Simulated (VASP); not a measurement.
# GeH₂S: training a force field on the fly

GeH₂S, molecule in box, 4 atoms in the cell. PBE, machine-learned force field trained on the fly; PAW potentials S, Ge, H (PBE set).

## Input

INCAR.step1:
```
SYSTEM = GeH2S
  PREC = Normal
  ENCUT = 260
  EDIFF = 1E-5
  LREAL = .FALSE.
  ALGO = Fast
  NELMIN = 4
  NELM = 100
  ISYM = 0
  ISMEAR = 0
  SIGMA = 0.05
  LWAVE = .FALSE.
  LCHARG = .FALSE.
  IBRION = 0
  ISIF = 2
  TEBEG = 300
  POTIM = 0.7
  RANDOM_SEED = 717491 0 0
  MDALGO = 1
  ANDERSEN_PROB = 0.1
  NSW = 160
  ML_LMLFF = .TRUE.
  ML_MODE = train
  ML_CTIFOR = 1E-6
  ML_WTSIF = 1E-10
  ML_NMDINT = 1
  ML_ICRITERIA = 0
```

INCAR.step2:
```
SYSTEM = GeH2S
  PREC = Normal
  ENCUT = 260
  EDIFF = 1E-5
  LREAL = .FALSE.
  ALGO = Fast
  NELMIN = 4
  NELM = 100
  ISYM = 0
  ISMEAR = 0
  SIGMA = 0.05
  LWAVE = .FALSE.
  LCHARG = .FALSE.
  IBRION = 0
  ISIF = 2
  TEBEG = 180
  POTIM = 0.7
  RANDOM_SEED = 14126 0 0
  MDALGO = 3
  LANGEVIN_GAMMA = 10 10 10
  NSW = 2000
  TEEND = 375
  ML_LMLFF = .TRUE.
  ML_MODE = train
  ML_CTIFOR = 0.02
  ML_WTSIF = 1E-10
  ML_NMDINT = 2
```

INCAR.step3:
```
SYSTEM = GeH2S
  PREC = Normal
  ENCUT = 260
  EDIFF = 1E-5
  LREAL = .FALSE.
  ALGO = Fast
  NELMIN = 4
  NELM = 100
  ISYM = 0
  ISMEAR = 0
  SIGMA = 0.05
  LWAVE = .FALSE.
  LCHARG = .FALSE.
  ML_LMLFF = .TRUE.
  ML_MODE = refit
```

INCAR.step4:
```
SYSTEM = GeH2S
  PREC = Normal
  ENCUT = 260
  ISYM = 0
  ISMEAR = 0
  SIGMA = 0.05
  LWAVE = .FALSE.
  LCHARG = .FALSE.
  ML_LMLFF = .TRUE.
  ML_MODE = run
  NWRITE = 2
  IBRION = -1
  NSW = 0
```

INCAR.step5:
```
SYSTEM = GeH2S
  PREC = Normal
  ENCUT = 260
  EDIFF = 1E-5
  LREAL = .FALSE.
  ALGO = Fast
  NELMIN = 4
  NELM = 100
  ISYM = 0
  ISMEAR = 0
  SIGMA = 0.05
  LWAVE = .FALSE.
  LCHARG = .FALSE.
```

INCAR.step6:
```
SYSTEM = GeH2S
  PREC = Normal
  ENCUT = 260
  ISYM = 0
  ISMEAR = 0
  SIGMA = 0.05
  LWAVE = .FALSE.
  LCHARG = .FALSE.
  ML_LMLFF = .TRUE.
  ML_MODE = run
  NWRITE = 0
  IBRION = 2
  NSW = 300
  EDIFFG = -2E-4
  ISIF = 2
```

KPOINTS:
```
k-points
0
Gamma
  1 1 1
```

POSCAR.step1:
```
GeH2S
1.0
    8.0000000000      0.0000000000      0.0000000000
    0.0000000000      9.0000000000      0.0000000000
    0.0000000000      0.0000000000      8.0000000000
S Ge H
1 1 2
Direct
    0.4484937500      0.3573500000      0.5322375000
    0.3986937500      0.5728722300      0.4053250000
    0.6013062500      0.3839833300      0.5946750000
    0.5740562500      0.6426500000      0.4583500100
```

Commands (each step's output is kept before the next begins):
```
cat potpaw_PBE.64/S/POTCAR potpaw_PBE.64/Ge/POTCAR potpaw_PBE.64/H/POTCAR > POTCAR
cp INCAR.step1 INCAR
cp POSCAR.step1 POSCAR
mpirun -np 4 vasp_gam > vasp.out
cp ML_ABN ../ML_AB
cp CONTCAR POSCAR
cp ../ML_AB ML_AB
cp INCAR.step2 INCAR
mpirun -np 4 vasp_gam > vasp.out
cp ML_ABN ../ML_AB
cp CONTCAR POSCAR
cp ../ML_AB ML_AB
cp INCAR.step3 INCAR
mpirun -np 4 vasp_gam > vasp.out
cp ML_FFN ../ML_FF
cp ../ML_FF ML_FF
rm ML_AB
cp INCAR.step4 INCAR
mpirun -np 4 vasp_gam > vasp.out
cp INCAR.step5 INCAR
mpirun -np 4 vasp_gam > vasp.out
cp INCAR.step6 INCAR
mpirun -np 4 vasp_gam > vasp.out
cp CONTCAR ../POSCAR.min
cp CONTCAR POSCAR
cp INCAR.step5 INCAR
mpirun -np 4 vasp_gam > vasp.out
cp INCAR.step4 INCAR
mpirun -np 4 vasp_gam > vasp.out
```

## Result

- Force error of the fit (eV/Å): 0.025
- Energy error of the fit (eV/atom): 0.0009

The training runs are MD at 180 to 375 K, 1.5 ps in all.

Between the relaxed minimum and a frame of the training run, the force field gives 0.090 eV and DFT 0.017 eV.

So the force field is off by 0.07 eV there.

ML_LOGFILE.step1:
```
# STATUS This line describes the overall status of each step.
# STATUS
# STATUS nstep ..... MD time step or input structure counter
# STATUS state ..... One-word description of step action
# STATUS             - "accurate"  (1) : Errors are low, force field is used
# STATUS             - "threshold" (2) : Errors exceeded threshold, structure is sampled from ab initio
# STATUS             - "learning"  (3) : Stored configurations are used for training force field
# STATUS             - "critical"  (4) : Errors are high, ab initio sampling and learning is enforced
# STATUS             - "predict"   (5) : Force field is used in prediction mode only, no error checking
# STATUS             - "predfast"  (6) : Prediction mode only, no error checking, no error estimates
# STATUS             - "interval"  (7) : Errors exceeded threshold, but too close to last sampling (ML_NMDINT)
# STATUS is ........ Integer representation of above one-word description (integer in parenthesis)
# STATUS doabin .... Perform ab initio calculation (T/F)
# STATUS iff ....... Force field available (T/F, False after startup hints to possible convergence problems)
[... 34 lines left out ...]
BEEF                  157   5.99408272E-06   2.15709171E-03   1.15861558E-03   1.00000000E-06   5.89556079E-02   2.96839765E-02
BEEF                  158   6.04058207E-06   1.95113795E-03   1.07005042E-03   1.00000000E-06   5.84035070E-02   2.93150942E-02
BEEF                  159   6.03880739E-06   2.08532134E-03   1.10091951E-03   1.00000000E-06   5.78057624E-02   2.89770431E-02
BEEF                  160   5.94826443E-06   2.26465687E-03   1.17475967E-03   1.00000000E-06   5.69461926E-02   2.84992623E-02
ERR                   157   6.16384283E-05   5.36142886E-03   1.18157276E+00
ERR                   158   6.17270280E-05   5.36397309E-03   1.17370448E+00
ERR                   159   6.17259213E-05   5.36753509E-03   1.17231711E+00
ERR                   160   6.12914764E-05   5.36479183E-03   1.17011742E+00
```

ML_LOGFILE.step2:
```
# STATUS This line describes the overall status of each step.
# STATUS
# STATUS nstep ..... MD time step or input structure counter
# STATUS state ..... One-word description of step action
# STATUS             - "accurate"  (1) : Errors are low, force field is used
# STATUS             - "threshold" (2) : Errors exceeded threshold, structure is sampled from ab initio
# STATUS             - "learning"  (3) : Stored configurations are used for training force field
# STATUS             - "critical"  (4) : Errors are high, ab initio sampling and learning is enforced
# STATUS             - "predict"   (5) : Force field is used in prediction mode only, no error checking
# STATUS             - "predfast"  (6) : Prediction mode only, no error checking, no error estimates
# STATUS             - "interval"  (7) : Errors exceeded threshold, but too close to last sampling (ML_NMDINT)
# STATUS is ........ Integer representation of above one-word description (integer in parenthesis)
# STATUS doabin .... Perform ab initio calculation (T/F)
# STATUS iff ....... Force field available (T/F, False after startup hints to possible convergence problems)
[... 34 lines left out ...]
BEEF                 1997   1.63457808E-05   3.22419698E-03   1.66706818E-03   3.46132798E-03   5.79936956E-02   2.49475330E-02
BEEF                 1998   1.59904797E-05   3.21222974E-03   1.65127561E-03   3.46132798E-03   5.82023396E-02   2.50012051E-02
BEEF                 1999   1.55374780E-05   3.19607228E-03   1.63448139E-03   3.46132798E-03   5.86895998E-02   2.51680178E-02
BEEF                 2000   1.51184149E-05   3.17461920E-03   1.61485677E-03   3.41822459E-03   5.94484471E-02   2.54468056E-02
ERR                  1972   8.92817595E-05   5.47536547E-03   1.22710800E+00
ERR                  1975   8.97125397E-05   5.49073698E-03   1.22041104E+00
ERR                  1978   9.08634300E-05   5.52417965E-03   1.21661678E+00
ERR                  2000   9.05581398E-05   5.56353042E-03   1.22441666E+00
```

ML_LOGFILE.step3:
```
# STATUS This line describes the overall status of each step.
# STATUS
# STATUS nstep ..... MD time step or input structure counter
# STATUS state ..... One-word description of step action
# STATUS             - "accurate"  (1) : Errors are low, force field is used
# STATUS             - "threshold" (2) : Errors exceeded threshold, structure is sampled from ab initio
# STATUS             - "learning"  (3) : Stored configurations are used for training force field
# STATUS             - "critical"  (4) : Errors are high, ab initio sampling and learning is enforced
# STATUS             - "predict"   (5) : Force field is used in prediction mode only, no error checking
# STATUS             - "predfast"  (6) : Prediction mode only, no error checking, no error estimates
# STATUS             - "interval"  (7) : Errors exceeded threshold, but too close to last sampling (ML_NMDINT)
# STATUS is ........ Integer representation of above one-word description (integer in parenthesis)
# STATUS doabin .... Perform ab initio calculation (T/F)
# STATUS iff ....... Force field available (T/F, False after startup hints to possible convergence problems)
[... 20 lines left out ...]
# BEEF bee_ave_stress ... Bayesian error estimate of stresses (average) (kB)
# BEEF              nstep       bee_energy    bee_max_force    bee_ave_force        threshold   bee_max_stress   bee_ave_stress
# BEEF                  2                3                4                5                6                7                8
# SPRSC This line shows the results of sparsification regarding the number
# SPRSC of reference structures and local reference configurations.
# SPRSC
STATUS                  0  learning  3      T      F         0         0
STATUS                  1  accurate  1      F      T         1         1
SPRSC                   0       352       352 S        115       115 Ge       119       119 H        257       257
ERR                     0   8.97021404E-04   2.46076725E-02   2.39599723E-01
```

Limits: the nuclei move classically; the refit leaves out ML_WTSIF, which the training sets, so it also fits the stress of the vacuum and its force errors grow; set it there too.

VASP 6.6.1 took 180 s on 4 cores (Intel Xeon Platinum 8488C (Sapphire Rapids)), a shared host.
